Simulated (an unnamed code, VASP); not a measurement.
# Cross-check of AlAs between VASP and the unnamed code, part 2 of 2

One calculation is typed for both programs; each brings its own data sets. How far apart do they land? Of the first pair: The structure shown is the end of the unnamed-code relaxation below.

VASP 6.6.1 and the unnamed code.

So far. Step 4 (Comparison): The largest component of a force difference here is 10 meV/Å. A gap on the mesh is an upper bound, since the band edges may lie between its points. Where the cell holds vacuum, a pressure given here is an average over it and none of the material.

### 5. The unnamed code: relaxation, PBEsol

Level of this step: the unnamed code beside VASP: Kohn-Sham DFT, plane waves, PBEsol (unnamed code).

The two programs are compared at the cell with which this relaxation starts, whose forces are those of its first step.

The structure compared here is the start of the unnamed-code relaxation; VASP solves that cell, so the two are compared at the walk's first step.

Contents of input.yaml:

```yaml
crystal:
  lattice:
    - [4.07, 0.0, 0.0]
    - [-2.035, 3.52472, 0.0]
    - [0.0, 0.0, 20.0]
  atoms:
    - { symbol: Al, position: [0.333333, 0.666667, 0.51125] }
    - { symbol: As, position: [0.666667, 0.333333, 0.48875] }
  periodic: [true, true, false]
kpoints:
  mp_grid: { grid: [9, 9, 1] }
hamiltonian:
  xc: pbesol
  pseudopotentials: { kind: paw, paw: { folder: soft_1 }, xc_functional: pbe }
scf:
  occupations: { method: gaussian, width: 0.02 }
output:
  forces: true
  stress: true
  eigenvalues: true
  write_density: true
  write_potential: true
  elf: true
  volumetric_format: npy
relax:
  adjacent_minimum: "off"
  f_tol: 0.005
  max_steps: 80
  cell: { stress_2d_tol: 0.02 }
```

The run is started by

```console
dft run input.yaml --threads 4 --pin off --max-ram 16384MiB --backend cpu --events-out ev --progress --plain --runs-dir out
```

Numbers of over 12 decimals in the logs are rounded to 6 here.

What it wrote:

```text
[...]
° read free of the cell's end (the report's vacuum.weakly_bound_levels)
--- Relaxed structure (5 steps of the walk, 5 accepted, 1 SCFs on fresh bases) ---
[...]
cell:  # Å, volume = 346.7891 Å³
    - [4.026419, -1.612766150529447e-18, 0]
    - [-2.013209, 3.486981, 0]
    - [0, 0, 24.7]
  atoms:
    - { symbol: Al, position: [0.333333, 0.666667, 0.413552] }
    - { symbol: As, position: [0.666667, 0.333333, 0.396164] }
[key lines of the parts left out:]
SCF converged after 6 iterations
Free energy (F): -5337.295107 eV
Fermi energy:    -4.359620 eV
P = ½ c Tr σ = 0.0002 N/m
```

Wall time 13 s (4 threads of Arm Neoverse V1, shared host); peak memory 0.59 GiB.

### 6. VASP: single point, PBEsol, start cell, pair 2

The same cell, functional, mesh and smearing now go to VASP, with its own data sets.

Contents of INCAR:

```
SYSTEM = AlAs
PREC = Accurate
ENCUT = 400
EDIFF = 1E-06
NELM = 120
ISMEAR = 0
SIGMA = 0.02
LREAL = .FALSE.
ALGO = Normal
GGA = PS
NBANDS = 10
LORBIT = 11
LWAVE = .FALSE.
LCHARG = .FALSE.
ISIF = 2
LDIPOL = .TRUE.
IDIPOL = 3
DIPOL = 0.5 0.5 0.405
LVHAR = .TRUE.
LASPH = .TRUE.
GGA_COMPAT = .FALSE.
EFERMI = MIDGAP
NELMDL = -8
KPAR = 2
```

Contents of POSCAR:

```
AlAs
1.0
    4.0699980000      0.0000000000      0.0000000000
   -2.0349990000      3.5247220000      0.0000000000
    0.0000000000      0.0000000000     24.7000000000
Al As
1 1
Direct
    0.3333332388      0.6666664775      0.4139676113
    0.6666666194      0.3333332388      0.3957489879
```

Contents of KPOINTS:

```
Automatic mesh
0
Gamma
9 9 1
0 0 0
```

The projector-augmented-wave data sets are Al and As (PBE family, release 64).

The run is started by

```console
mpirun -np 2 vasp_std
```

What it wrote:

```text
[banner, memory and clock lines left out]
running    2 mpi-ranks, on    1 nodes
[...]
[... a notice as in an earlier step ...]

 LDA part: xc-table for (Slater+PW92), standard interpolation
 POSCAR, INCAR and KPOINTS ok, starting setup
[...]
entering main loop
       N       E                     dE             d eps       ncg     rms          rms(c)
DAV:   1     0.394417897108E+02    0.39442E+02   -0.18343E+03   240   0.386E+02
DAV:   2    -0.532750617573E+01   -0.44769E+02   -0.42685E+02   362   0.737E+01
DAV:   3    -0.933529397272E+01   -0.40078E+01   -0.40032E+01   324   0.298E+01
DAV:   4    -0.941630376093E+01   -0.81010E-01   -0.81002E-01   400   0.510E+00
[...]
DAV:  22    -0.889966749758E+01   -0.59423E-05   -0.16165E-07   342   0.128E-03    0.227E-04
DAV:  23    -0.889967069612E+01   -0.31985E-05   -0.99725E-08   314   0.100E-03    0.294E-04
DAV:  24    -0.889967159971E+01   -0.90359E-06   -0.23074E-08   322   0.493E-04
   1 F= -.88996716E+01 E0= -.88996716E+01  d E =0.000000E+00
```

Parts of OUTCAR (step 6):

```text
  Total       -0.7677996     -0.7677997     -0.0414742      0.0000000     -0.0000000     -0.0000000
  in kB       -3.4717020     -3.4717026     -0.1875308      0.0000000     -0.0000000     -0.0000000
  external PRESSURE =      -2.3769785 kB  Pullay stress =       0.0000000 kB

 POSITION                                       TOTAL-FORCE (eV/Angst)
 -----------------------------------------------------------------------------------
      0.00000      2.34981     10.22500         0.000000      0.000000     -0.079604
      2.03500      1.17491      9.77500        -0.000000     -0.000000      0.079604
 -----------------------------------------------------------------------------------
    total drift:                                0.000000      0.000041      0.000007

  FREE ENERGIE OF THE ION-ELECTRON SYSTEM (eV)
  ---------------------------------------------------
  free  energy   TOTEN  =        -8.8996715997 eV

  energy  without entropy=       -8.8996715997  energy(sigma->0) =       -8.89967160

[... 1 part as in an earlier step ...]

[... 2 further parts left out ...]
[key lines of the parts left out:]
E-fermi :  -3.2877
```

The run ends at a pressure of -0.24 GPa, with forces up to 0.080 eV/Å.

### 7. Comparison

What differs besides the data sets and the points named for the pairs above, as far as they apply: the data sets hold 18 valence electrons in the unnamed code (on its PAW soft_1 files) and 8 in VASP; the unnamed code takes its cutoff from its data sets, VASP runs at 400 eV. Total energies have different zeros and are not compared.

Forces (eV/Å; atoms numbered as in POSCAR):

```csv
atom,"unnamed code x, y, z","VASP x, y, z"
Al1,"0.000, 0.000, -0.089","0.000, 0.000, -0.080"
As2,"0.000, 0.000, 0.089","0.000, 0.000, 0.080"
```

The forces differ by 5.3 meV/Å r.m.s., which is 11.6 % of the r.m.s. force of 0.046 eV/Å (both taken over all components). Where the cell holds vacuum, a pressure given here is an average over it and none of the material.

### 8. The unnamed code: relaxation, PBEsol

This run makes the geometry at which the two programs are then compared.

The structure compared here is the end of the unnamed-code relaxation.

This is the run of step 5 again, met here at its other cell.

### 9. VASP: single point, PBEsol, relaxed cell, pair 3

The same cell, functional, mesh and smearing now go to VASP, with its own data sets.

INCAR is that of step 6.

Contents of POSCAR:

```
AlAs
1.0
    4.0264185226      0.0000000000      0.0000000000
   -2.0132092613      3.4869807268      0.0000000000
    0.0000000000      0.0000000000     24.7000000000
Al As
1 1
Direct
    0.3333333333      0.6666666667      0.4135523878
    0.6666666667      0.3333333333      0.3961642114
```

KPOINTS is that of step 6.

The run is started by

```console
mpirun -np 2 vasp_std
```

What it wrote:

```text
[... set-up lines as in an earlier step ...]
 entering main loop
       N       E                     dE             d eps       ncg     rms          rms(c)
DAV:   1     0.374252342451E+02    0.37425E+02   -0.17411E+03   240   0.375E+02
DAV:   2    -0.481990387492E+01   -0.42245E+02   -0.39967E+02   348   0.745E+01
[... 22 cycles as in an earlier step ...]
   1 F= -.89075018E+01 E0= -.89075018E+01  d E =0.000000E+00
```

Hardware: 2 MPI ranks of Intel Xeon Platinum 8375C at 2.90GHz (Ice Lake), shared host.

OUTCAR, selected parts (step 9):

```text
[... 6 parts as in an earlier step ...]

[... 1 further part left out ...]
[key lines of the parts left out:]
E-fermi :  -3.1793
```

The run ends at a pressure of 0.03 GPa, with forces up to 0.0100 eV/Å.

### 10. Comparison

What differs besides the data sets and the points named for the pairs above, as far as they apply: the data sets hold 18 valence electrons in the unnamed code (on its PAW soft_1 files) and 8 in VASP. Total energies have different zeros and are not compared.

Compared:

```csv
quantity,unnamed code,VASP,difference
gap on the k mesh (eV),1.803,1.806,-0.003
```

The largest component of a force difference here is 10 meV/Å. A gap on the mesh is an upper bound, since the band edges may lie between its points. Where the cell holds vacuum, a pressure given here is an average over it and none of the material.

### 11. Results

```
difference in gap on the k mesh (single point, PBEsol, relaxed cell, pair 1) : -0.0030 eV
r.m.s. force difference (single point, PBEsol, start cell, pair 2)           : 5.3 meV/Å
difference in gap on the k mesh (single point, PBEsol, relaxed cell, pair 3) : -0.0030 eV
```

In words: The r.m.s. force difference is 5.3 meV/Å (single point, PBEsol, start cell, pair 2), within the 12 meV/Å picked in this series as the mark of a large difference. The data sets hold unlike numbers of valence electrons (18 in the unnamed code and 8 in VASP), so part of the differences may come from the potentials. Pairs 1 and 3 hold one cell, so they aren't independent. Such differences can come from data sets, numerical settings and the points named under the comparisons, not from the functional's error against experiment.

[Lines on the potential files, build, host, timing and source positions are cut from VASP's logs without a mark.]

[Logs are printed without paths, hosts, clocks, repeated set-up lines and the standing remarks that a program may print on its own settings, such as how far it seeks lower states.]

[Hosts, paths, dates, database ids (printed as entryN), source tags and the programs' standing remarks are cut or masked in the printed files.]

[VASP runs that did not converge can be left out without a line of their own.]
